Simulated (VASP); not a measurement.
```yaml
crystal:
  lattice:
    - [0.00000, 2.93801, 2.93801]
    - [2.93801, 0.00000, 2.93801]
    - [2.93801, 2.93801, 0.00000]
  atoms:
    - { symbol: Eu, position: [0.00000, 0.00000, 0.00000] }
    - { symbol: S, position: [0.50000, 0.50000, 0.50000] }
```

Computed with Hartree-Fock, VASP's PBE PAW potentials (set 64) (plane waves; VASP). Settings: 520 eV cut-off, 6×6×6 Γ-centred mesh, Gaussian smearing of 0.050 eV, potentials Eu_2 S.

The 4f electrons are frozen in the core of the lanthanide potential, so 4f levels, which can set the real gap, and their magnetism are missing.

### Question
Give the stress tensor in GPa (positive for a compressed cell).

### Answer

```
3.90  0.00  0.00
0.00  3.90  0.00
0.00  0.00  3.90
```
The pressure is its mean diagonal, 3.90 GPa.

The compound is EuS in the rock salt structure. It was relaxed first. The cell's shape comes from a PBE relaxation.
